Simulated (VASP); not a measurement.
Given:

```yaml
crystal:
  lattice:
    - [3.54025, 0.00000, 0.00000]
    - [0.00000, 3.54025, 0.00000]
    - [0.00000, 0.00000, 3.54025]
  atoms:
    - { symbol: Fe, position: [0.00000, 0.00000, 0.00000], spin: 2.9 }
    - { symbol: Ni, position: [0.00000, 0.50000, 0.50000], spin: 0.6 }
    - { symbol: Ni, position: [0.50000, 0.00000, 0.50000], spin: 0.6 }
    - { symbol: Ni, position: [0.50000, 0.50000, 0.00000], spin: 0.6 }
```

Level of theory: PBE GGA, VASP's PBE PAW potentials (set 64) (plane waves; VASP). Numerical set-up: 480 eV cut-off, 8×8×8 Γ-centred mesh, first-order Methfessel-Paxton smearing of 0.10 eV, potentials Fe Ni.

Each row applies one change to this cell, which was relaxed at other settings and keeps the small stress of the first row; at a fixed cut-off the stress holds a Pulay part, so it need not integrate to ΔE exactly. Stress is in GPa, positive when the cell is compressed.

```tsv
change	ΔE (meV/atom)	σxx	σyy	σzz	largest shear component, with its sign (GPa)	largest force (eV/Å)	moment (μB)
none	0.0	0.56	0.56	0.56	0.00	0.000	4.80
atom 1 (Fe) moved by -0.200 Å along y	37.3	2.57	2.68	2.57	0.00	1.527	4.80
isotropic strain of -1.0 %	7.4	6.78	6.78	6.78	0.00	0.000	4.71
isotropic strain of -1.5 %	?	?	?	?	?	?	?
isotropic strain of -2.0 %	28.2	14.01	14.01	14.01	0.00	0.000	4.62
atom 4 (Ni) moved by 0.075 Å along y	5.7	0.74	0.90	0.87	0.00	0.609	4.80
atom 3 (Ni) moved by 0.150 Å along y	?	?	?	?	?	?	?
```

Q: Fill in the missing entries.

A: 
- isotropic strain of -1.5 %, ΔE (meV/atom): 16.0
- isotropic strain of -1.5 %, σxx: 10.26
- isotropic strain of -1.5 %, σyy: 10.26
- isotropic strain of -1.5 %, σzz: 10.26
- isotropic strain of -1.5 %, largest shear component, with its sign (GPa): 0.00
- isotropic strain of -1.5 %, largest force (eV/Å): 0.000
- isotropic strain of -1.5 %, moment (μB): 4.67
- atom 3 (Ni) moved by 0.150 Å along y, ΔE (meV/atom): 25.7
- atom 3 (Ni) moved by 0.150 Å along y, σxx: 1.61
- atom 3 (Ni) moved by 0.150 Å along y, σyy: 2.05
- atom 3 (Ni) moved by 0.150 Å along y, σzz: 1.61
- atom 3 (Ni) moved by 0.150 Å along y, largest shear component, with its sign (GPa): 0.00
- atom 3 (Ni) moved by 0.150 Å along y, largest force (eV/Å): 1.387
- atom 3 (Ni) moved by 0.150 Å along y, moment (μB): 4.80

Failed runs are left out, and for metals the shear rows, which the mesh's noise covers.

The compound is Ni3Fe in the L1_2 structure. The spin order is the one that the start imposed; others were not tried in this run.
